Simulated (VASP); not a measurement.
# InSbO2 (Pma2) in VASP: density of states with PBE

Aim: the density of states of InSbO2 with PBE.

Everything below comes from runs of VASP 6.6.1. Logs are shortened: lines on timing, memory, paths and dates and some standing lists are left out, and cuts for length are marked.

## 1. The crystal as given

The structure is orthorhombic, space group Pma2 (No. 28). The conventional cell has a = 4.253 Å, b = 5.968 Å, c = 6.829 Å, α = 90.00°, β = 90.00°, γ = 90.00°. In (site symmetry m) has 2 O at 2.43 Å as nearest neighbours. Around Sb (site symmetry m) lie 4 O at 1.96 to 2.22 Å. O (site symmetry m) is surrounded by 1 Sb at 1.96 Å. O (site symmetry m) is surrounded by 3 Sb at 2.05 to 2.22 Å.

The cell was built by a generator and needn't be a form met in nature.

## 2. Density of states, PBE

The input, POSCAR:

```
InSbO2
1.0
    4.2529900000      0.0000000000      0.0000000000
    0.0000000000      5.9679600000      0.0000000000
    0.0000000000      0.0000000000      6.8287600000
In Sb O
2 2 4
Direct
    0.7500000000      0.2697150000      0.2576720000
    0.2500000000      0.7302850000      0.2576720000
    0.7500000000      0.7785840000      0.8115340000
    0.2500000000      0.2214160000      0.8115340000
    0.7500000000      0.6970470000      0.0894250000
    0.7500000000      0.1203260000      0.8415260000
    0.2500000000      0.3029530000      0.0894250000
    0.2500000000      0.8796740000      0.8415260000
```

The input, INCAR.step1:

```
SYSTEM = InSbO2
  ALGO = Normal
  EDIFF = 1E-6
  ENCUT = 520
  GGA = PE
  ISIF = 2
  ISMEAR = 0
  KPAR = 4
  LASPH = .True.
  LCHARG = .True.
  LREAL = .False.
  LWAVE = .False.
  NBANDS = 40
  NELM = 80
  PREC = Accurate
  SIGMA = 0.03
```

The input, KPOINTS.step1:

```
k-points
0
Gamma
  6 4 4
  0 0 0
```

The input, INCAR.step2:

```
SYSTEM = InSbO2
  ALGO = Normal
  EDIFF = 1E-6
  ENCUT = 520
  GGA = PE
  ICHARG = 11
  ISIF = 2
  ISMEAR = -5
  KPAR = 4
  LASPH = .True.
  LCHARG = .False.
  LORBIT = 10
  LREAL = .False.
  LWAVE = .False.
  NBANDS = 40
  NEDOS = 2001
  NELM = 80
  PREC = Accurate
  SIGMA = 0.03
```

The input, KPOINTS.step2:

```
k-points
0
Gamma
  9 6 6
  0 0 0
```

Potentials or basis: VASP PAW PBE potentials, release 64 (In_d, Sb, O).

Started as:

```console
$ cat potpaw_PBE.64/In_d/POTCAR potpaw_PBE.64/Sb/POTCAR potpaw_PBE.64/O/POTCAR > POTCAR
$ cp INCAR.step1 INCAR
$ cp KPOINTS.step1 KPOINTS
$ mpirun -np 4 vasp_std > vasp.out
$ cp INCAR.step2 INCAR
$ cp KPOINTS.step2 KPOINTS
$ mpirun -np 4 vasp_std > vasp.out
```

OUTCAR:

```text
SYSTEM = InSbO2
   EDIFF = 1E-6
   ENCUT = 520
   GGA = PE
   ICHARG = 11
   ISIF = 2
   ISMEAR = -5
   LASPH = .True.
   LORBIT = 10
   LREAL = .False.
   NELM = 80
   PREC = Accurate

 ion  position               nearest neighbor table
   1  0.750  0.270  0.258-   7 2.43   7 2.43   5 2.80   6 2.98   2 3.48   2 3.48   4 3.73   4 3.73
                             2 3.86   2 3.86
   2  0.250  0.730  0.258-   5 2.43   5 2.43   7 2.80   8 2.98   1 3.48   1 3.48   3 3.73   3 3.73
                             1 3.86   1 3.86
   3  0.750  0.779  0.812-   5 1.96   6 2.05   8 2.22   8 2.22   4 3.39   4 3.39   2 3.73   2 3.73

   4  0.250  0.221  0.812-   7 1.96   8 2.05   6 2.22   6 2.22   3 3.39   3 3.39   1 3.73   1 3.73

   5  0.750  0.697  0.089-   3 1.96   2 2.43   2 2.43   1 2.80
   6  0.750  0.120  0.842-   3 2.05   4 2.22   4 2.22   1 2.98
   7  0.250  0.303  0.089-   4 1.96   1 2.43   1 2.43   2 2.80
   8  0.250  0.880  0.842-   4 2.05   3 2.22   3 2.22   2 2.98

  LATTYP: Found a simple orthorhombic cell.
 ALAT       =     4.2529900000
 B/A-ratio  =     1.4032386627
 C/A-ratio  =     1.6056374457

  Lattice vectors:

 A1 = (   4.2529900000,   0.0000000000,   0.0000000000)
 A2 = (   0.0000000000,   5.9679600000,   0.0000000000)
 A3 = (   0.0000000000,   0.0000000000,   6.8287600000)

Analysis of symmetry for initial positions (statically):
=====================================================================
 Subroutine PRICEL returns:
 Original cell was already a primitive cell.

 Routine SETGRP: Setting up the symmetry group for a
 simple orthorhombic supercell.

 Subroutine GETGRP returns: Found  4 space group operations
 (whereof  2 operations were pure point group operations)
 out of a pool of  8 trial point group operations.

The static configuration has the point symmetry C_2 .
 The point group associated with its full space group is C_2v.

Analysis of symmetry for dynamics (positions and initial velocities):
=====================================================================
 Subroutine PRICEL returns:
 Original cell was already a primitive cell.

 Routine SETGRP: Setting up the symmetry group for a
 simple orthorhombic supercell.

 Subroutine GETGRP returns: Found  4 space group operations
 (whereof  2 operations were pure point group operations)
 out of a pool of  8 trial point group operations.

The dynamic configuration has the point symmetry C_2 .
 The point group associated with its full space group is C_2v.

 Subroutine INISYM returns: Found  4 space group operations
 (whereof  2 operations are pure point group operations),
 and found     1 'primitive' translations

----------------------------------------------------------------------------------------

                                     Primitive cell

  volume of cell :     173.3254

  direct lattice vectors                    reciprocal lattice vectors
     4.252990000  0.000000000  0.000000000     0.235128698  0.000000000  0.000000000
     0.000000000  5.967960000  0.000000000     0.000000000  0.167561445  0.000000000
     0.000000000  0.000000000  6.828760000     0.000000000  0.000000000  0.146439471

  length of vectors
     4.252990000  5.967960000  6.828760000     0.235128698  0.167561445  0.146439471

  position of ions in fractional coordinates (direct lattice)
     0.750000000  0.269715000  0.257672000
     0.250000000  0.730285000  0.257672000
     0.750000000  0.778584000  0.811534000
     0.250000000  0.221416000  0.811534000
     0.750000000  0.697047000  0.089425000
     0.750000000  0.120326000  0.841526000
     0.250000000  0.302953000  0.089425000
     0.250000000  0.879674000  0.841526000

  ion indices of the primitive-cell ions
   primitive index   ion index
                 1           1
                 2           2
                 3           3
                 4           4
                 5           5
                 6           6
                 7           7
                 8           8

----------------------------------------------------------------------------------------

 KPOINTS: k-points

Automatic generation of k-mesh.
 Grid dimensions read from file:
 generate k-points for:    9    6    6

 Generating k-lattice:

  Cartesian coordinates                     Fractional coordinates (reciprocal lattice)
     0.026125411  0.000000000  0.000000000     0.111111111  0.000000000  0.000000000
     0.000000000  0.027926907  0.000000000     0.000000000  0.166666667  0.000000000
     0.000000000  0.000000000  0.024406578     0.000000000  0.000000000  0.166666667

  Length of vectors
     0.026125411  0.027926907  0.024406578

  Shift w.r.t. Gamma in fractional coordinates (k-lattice)
     0.000000000  0.000000000  0.000000000

 TETIRR: Found    972 inequivalent tetrahedra from     1944

 Subroutine IBZKPT returns following result:
 ===========================================

 Found     80 irreducible k-points:

 Following reciprocal coordinates:
            Coordinates               Weight
  0.000000  0.000000  0.000000      1.000000
  0.111111  0.000000  0.000000      2.000000
  0.222222  0.000000  0.000000      2.000000
  0.333333  0.000000  0.000000      2.000000
  0.444444  0.000000  0.000000      2.000000
  0.000000  0.166667  0.000000      2.000000
[... 16 lines left out ...]
  0.222222  0.000000  0.166667      4.000000
  0.333333  0.000000  0.166667      4.000000
 [... further k-points ...]
   k-points           NKPTS =     80   k-points in BZ     NKDIM =     80   number of bands    NBANDS=     40
   number of dos      NEDOS =   2001   number of ions     NIONS =      8
   total plane-waves  NPLWV =  82944
   dimension x,y,z NGX =    32 NGY =   48 NGZ =   54
   dimension x,y,z NGXF=    64 NGYF=   96 NGZF=  108
   ions per type =               2   2   4
   NGX,Y,Z   is equivalent  to a cutoff of  12.51, 13.37, 13.15 a.u.
   NGXF,Y,Z  is equivalent  to a cutoff of  25.02, 26.74, 26.29 a.u.
 SYSTEM =  InSbO2
   PREC   = accura    normal or accurate (medium, high low for compatibility)
   ISTART =      0    job   : 0-new  1-cont  2-samecut
   ICHARG =     11    charge: 1-file 2-atom 10-const
   ISPIN  =      1    spin polarized calculation?
   LNONCOLLINEAR =      F non collinear calculations
   LSORBIT =      F    spin-orbit coupling
   LASPH  =      T    aspherical Exc in radial PAW
   ENCUT  =  520.0 eV  38.22 Ry    6.18 a.u.   7.91 11.10 12.70*2*pi/ulx,y,z
   NELM   =     80;   NELMIN=  2; NELMDL=  0     # of ELM steps
   EDIFF  = 0.1E-05   stopping-criterion for ELM
   LREAL  =      F    real-space projection
   EDIFFG = 0.1E-04   stopping-criterion for IOM
   NSW    =      0    number of steps for IOM
   IBRION =     -1    ionic relax: 0-MD 1-quasi-New 2-CG
   NFREE  =      0    steps in history (QN), initial steepest desc. (CG)
   ISIF   =      2    stress and relaxation
   ISYM   =      2    0-nonsym 1-usesym 2-fastsym
   POTIM  = 0.5000    time-step for ionic-motion
   TEBEG  =    0.0;   TEEND  =   0.0 temperature during run
   PSTRESS=    0.0 pullay stress
   NELECT =      60.0000    total number of electrons
   NUPDOWN=      -1.0000    fix difference up-down
   EMIN   =  10.00;   EMAX   =-10.00  energy-range for DOS
   EFERMI =   0.00;   METHOD = LEGACY
   ISMEAR =    -5;   SIGMA  =   0.03  broadening in eV -4-tet -1-fermi 0-gaus
   EFERMI_NEDOS =   21; number of points for ismear=-14 and -15
   IALGO  =     38    algorithm
   IMIX   =      4    mixing-type and parameters
     AMIX     =   0.40;   BMIX     =  1.00
     AMIX_MAG =   1.60;   BMIX_MAG =  1.00
  volume/ion in A,a.u.               =      21.67       146.21
  Fermi-wavevector in a.u.,A,eV,Ry     =   1.149488  2.172218 17.977695  1.321323
  Thomas-Fermi vector in A             =   2.286158
   LORBIT       =     10    0 simple, 1 ext, 2 COOP (PROOUT), +10 PAW based schemes
   GGA     = PE    functional components
   LHFCALC =     F    Hartree Fock is set to
   AEXX    =    0.0000 exact exchange contribution
   IVDW    =     0    specifies the selected vdW correction
   LEPSILON=     F    determine dielectric tensor
   LRPA    =     F    only Hartree local field effects (RPA)
 non-spin polarized calculation
 Fermi weights with tetrahedron method with Bloechl corrections
  energy-cutoff  :      520.00
  volume of cell :      173.33
 maximum number of plane-waves:      4722
 NGX is ok and might be reduce to    32

 number of electron      60.0000004 magnetization

 Free energy of the ion-electron system (eV)
  ---------------------------------------------------
  ext. energy  EPLUGINS =         0.00000000
  ---------------------------------------------------
  free energy    TOTEN  =       -41.77870861 eV

  energy without entropy =      -41.77870861  energy(sigma->0) =      -41.77870861

 E-fermi :   4.0526     XC(G=0):  -8.9514

 val. band max:        4.0496243477   @ k =   0.0000   0.0000   0.0000
 cond. band min:       5.3937776102   @ k =   0.4444   0.5000   0.5000
 fundamental gap:      1.3441532625
 Fermi energy:         4.0526468254

 k-point     1 :       0.0000    0.0000    0.0000
  band No.  band energies     occupation
      1     -15.7391      2.00000
      2     -13.9211      2.00000
      3     -13.7003      2.00000
      4     -13.5220      2.00000
      5      -9.4328      2.00000
      6      -9.4087      2.00000
[... 32 lines left out ...]
     39       9.9532      0.00000
     40      10.0561      0.00000

 k-point     2 :       0.1111    0.0000    0.0000
  band No.  band energies     occupation
      1     -15.6833      2.00000
      2     -13.9179      2.00000
      3     -13.6995      2.00000
      4     -13.5895      2.00000
      5      -9.4300      2.00000
      6      -9.4073      2.00000
[... 939 lines left out ...]
  band No.  band energies     occupation
      1     -15.2595      2.00000
      2     -14.1921      2.00000
      3     -13.7771      2.00000
      4     -13.7052      2.00000
      5      -9.4132      2.00000
      6      -9.4017      2.00000
[... 32 lines left out ...]
     39       9.5080      0.00000
     40       9.7873      0.00000

 [... further k-points ...]
[... 5 lines left out ...]
  --------------------------------------------------------------------------------------
  -------------------------------------------------------------------------------------
  Total       -0.0000248     -0.0125490      0.0146855      0.0000000      0.0000000      0.0000000
  in kB       -0.0002297     -0.1159999      0.1357489      0.0000000      0.0000000      0.0000000
  external PRESSURE =       0.0065064 kB  Pullay stress =       0.0000000 kB

 VOLUME and BASIS-vectors are now :
 -----------------------------------------------------------------------------
  energy-cutoff  :      520.00
  volume of cell :      173.33
      direct lattice vectors                 reciprocal lattice vectors
     4.252990000  0.000000000  0.000000000     0.235128698  0.000000000  0.000000000
     0.000000000  5.967960000  0.000000000     0.000000000  0.167561445  0.000000000
     0.000000000  0.000000000  6.828760000     0.000000000  0.000000000  0.146439471

 POSITION                                       TOTAL-FORCE (eV/Angst)
 -----------------------------------------------------------------------------------
      3.18974      1.60965      1.75958         0.000000     -0.003201      0.002385
      1.06325      4.35831      1.75958         0.000000      0.003201      0.002385
      3.18974      4.64656      5.54177         0.000000      0.002501      0.002106
      1.06325      1.32140      5.54177         0.000000     -0.002501      0.002106
      3.18974      4.15995      0.61066        -0.000000     -0.000436     -0.003246
      3.18974      0.71810      5.74658         0.000000     -0.004866     -0.001245
      1.06325      1.80801      0.61066         0.000000      0.000436     -0.003246
      1.06325      5.24986      5.74658        -0.000000      0.004866     -0.001245
 -----------------------------------------------------------------------------------
    total drift:                                0.000000     -0.000000     -0.000353

  FREE ENERGIE OF THE ION-ELECTRON SYSTEM (eV)
  ---------------------------------------------------
  free  energy   TOTEN  =       -41.7787086113 eV

  energy  without entropy=      -41.7787086113  energy(sigma->0) =      -41.77870861

 total charge

# of ion       s       p       d       tot
------------------------------------------
    1        1.093   0.253   9.867  11.214
    2        1.093   0.253   9.867  11.214
    3        1.210   0.949   0.118   2.278
    4        1.210   0.949   0.118   2.278
    5        1.583   3.389   0.000   4.972
    6        1.579   3.434   0.000   5.013
    7        1.583   3.389   0.000   4.972
    8        1.579   3.434   0.000   5.013
--------------------------------------------------
tot         10.930  16.052  19.972  46.954
```

It took 2.9 min on 4 MPI ranks of Intel Xeon Platinum 8375C at 2.90GHz (Ice Lake), shared host; peak memory 0.58 GiB.

Results:

```
Valence electrons inside the program's atomic spheres : In 11.21; Sb 2.28; O 4.97, 5.01
```

States per cell in windows of 0.5 eV (zero at the valence-band top; states under -8 eV left out):
```
from (eV)  total  O5_p  O7_p  O6_p  O8_p  Sb3_p  Sb4_p
     -8.0   0.37  0.02  0.02  0.02  0.02   0.00   0.00
     -7.5   0.50  0.02  0.02  0.04  0.04   0.01   0.01
     -7.0   0.48  0.01  0.01  0.08  0.08   0.03   0.03
     -6.5   0.31  0.01  0.01  0.06  0.06   0.02   0.02
     -6.0   1.07  0.05  0.05  0.18  0.18   0.07   0.07
     -5.5   3.68  0.35  0.35  0.34  0.34   0.14   0.14
     -5.0   1.99  0.19  0.19  0.22  0.22   0.07   0.07
     -4.5   2.39  0.26  0.26  0.25  0.25   0.10   0.10
     -4.0   1.91  0.19  0.19  0.28  0.28   0.08   0.08
     -3.5   2.80  0.36  0.36  0.39  0.39   0.07   0.07
     -3.0   2.81  0.38  0.38  0.44  0.44   0.04   0.04
     -2.5   2.66  0.54  0.54  0.25  0.25   0.04   0.04
     -2.0   3.40  0.42  0.42  0.42  0.42   0.10   0.10
     -1.5   0.97  0.09  0.09  0.10  0.10   0.03   0.03
     -1.0   1.81  0.22  0.22  0.06  0.06   0.03   0.03
     -0.5   1.43  0.16  0.16  0.03  0.03   0.01   0.01
      0.0   0.00  0.00  0.00  0.00  0.00   0.00   0.00
      0.5   0.00  0.00  0.00  0.00  0.00   0.00   0.00
      1.0   0.02  0.00  0.00  0.00  0.00   0.00   0.00
      1.5   0.57  0.01  0.01  0.01  0.01   0.02   0.02
      2.0   2.17  0.07  0.07  0.05  0.05   0.12   0.12
      2.5   2.29  0.08  0.08  0.08  0.08   0.13   0.13
      3.0   2.02  0.06  0.06  0.07  0.07   0.11   0.11
      3.5   1.03  0.03  0.03  0.04  0.04   0.08   0.08
      4.0   2.56  0.08  0.08  0.08  0.08   0.15   0.15
      4.5   1.64  0.05  0.05  0.05  0.05   0.11   0.11
      5.0   2.71  0.09  0.09  0.10  0.10   0.20   0.20
      5.5   2.99  0.11  0.11  0.13  0.13   0.26   0.26
      6.0   1.92  0.08  0.08  0.08  0.08   0.17   0.17
      6.5   0.04  0.00  0.00  0.00  0.00   0.00   0.00
```
